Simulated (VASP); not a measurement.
Here is a VASP 6.6.1 calculation.

Contents of INCAR:

```
ALGO     = Fast           # electronic algorithm
EDIFF    = 1E-4           # SCF threshold, eV
EDIFFG   = -0.08          # ionic threshold
ENCUT    = 520            # plane-wave cutoff, eV
GGA      = PE             # functional
IBRION   = 2              # ionic algorithm
ISIF     = 3              # what is computed and relaxed
ISMEAR   = 0              # smearing method
LASPH    = T              # aspherical terms in the spheres
LCHARG   = F              # write CHGCAR
LREAL    = F              # projectors in reciprocal space
LWAVE    = F              # write WAVECAR
NELM     = 60             # most SCF steps
NSW      = 24             # ionic steps
PREC     = Normal         # precision mode
SIGMA    = 0.15           # smearing width, eV
```

File KPOINTS:

```
k-points
0
Gamma
  5 5 5
```

POSCAR

```
Ge3P4
1.0
   -1.8413284600      1.8769707600      8.1583154800
    1.8413284600     -1.8769707600      8.1583154800
    1.8413284600      1.8769707600     -8.1583154800
Ge P
3 4
Direct
    0.0000000000      0.5000000000      0.5000000000
    0.1876935200      0.1876935200      0.0000000000
    0.8123064800      0.8123064800      0.0000000000
    0.6366387600      0.6366387600      0.0000000000
    0.3633612400      0.3633612400      0.0000000000
    0.5655452600      0.0655452600      0.5000000000
    0.4344547400      0.9344547400      0.5000000000
```

Potentials or basis: VASP PAW PBE potentials, release 64 (Ge_d, P).

Command:

```bash
$ cat potpaw_PBE.64/Ge_d/POTCAR potpaw_PBE.64/P/POTCAR > POTCAR
$ mpirun -np 1 vasp_std > vasp.out
```

Question: Predict the space group after relaxing (to 0.05 Å).

Answer: Immm (No. 71).

Question: Estimate the relaxed volume.

Answer: 17.22 Å³/atom.

Question: Estimate the relaxed cell.

Answer: a = 9.056 Å, b = 9.056 Å, c = 9.056 Å, α = 153.11°, β = 158.95°, γ = 34.40°.

Question: Estimate the band gap on the k mesh.

Answer: None (metal or under the smearing width).

Stress tensor (GPa, compression positive):
```
-0.59  0.00  0.00
 0.00  0.35  0.00
 0.00  0.00 -0.26
```

Caveat: the k mesh is coarse (spacing up to 0.48 Å⁻¹), so the values aren't converged.

Run time: the PBE cell relaxation behind this (7 atoms in its input) took 18 min of wall time on one MPI rank of Intel Xeon Platinum 8488C (Sapphire Rapids). The host was shared, so the time is rough.
